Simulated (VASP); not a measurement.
```xyz
2
Lattice="0.0000 2.0700 2.0700 2.0700 0.0000 2.0700 2.0700 2.0700 0.0000" Properties=species:S:1:pos:R:3 pbc="T T T"
V      0.0000     0.0000     0.0000
N      2.0700     2.0700     2.0700
```

Method: SCAN meta-GGA, VASP's PBE PAW potentials (set 64) (plane waves; VASP). Settings: 520 eV cut-off, 14×14×14 Γ-centred mesh, first-order Methfessel-Paxton smearing of 0.10 eV, potentials V_sv N.

Energy and stress use the plane-wave basis of the starting cell.

Question: The ions, cell shape and volume are relaxed. What does this cell relax into?

Answer: 
```xyz
2
Lattice="0.0000 2.0482 2.0482 2.0482 0.0000 2.0482 2.0482 2.0482 0.0000" Properties=species:S:1:pos:R:3 pbc="T T T"
V      0.0000     0.0000     0.0000
N      2.0482     2.0482     2.0482
```
Space group Fm-3m (225), at a tolerance of 0.03 Å.

Question: How do energy and volume change from the first to the last step?

Answer: The energy (σ→0) changes by -8.5 meV/atom and the volume by -3.1 %, in 3 ionic steps.

```tsv
step	E(σ→0) (eV)	max force (eV/Å)	pressure (GPa)	volume (Å³)
1	-29.0737	0.000	-9.74	17.74
2	-29.0498	0.000	17.87	16.39
3	-29.0907	0.000	-0.04	17.19
```

The compound is VN in the rock salt structure, which distorts at low temperature. This run relaxes it. Symmetry was kept, so distortions that lower it aren't found. The run is not spin-polarised, so no magnetic state was tried. VASP warned that the highest band is occupied, so more bands are needed.
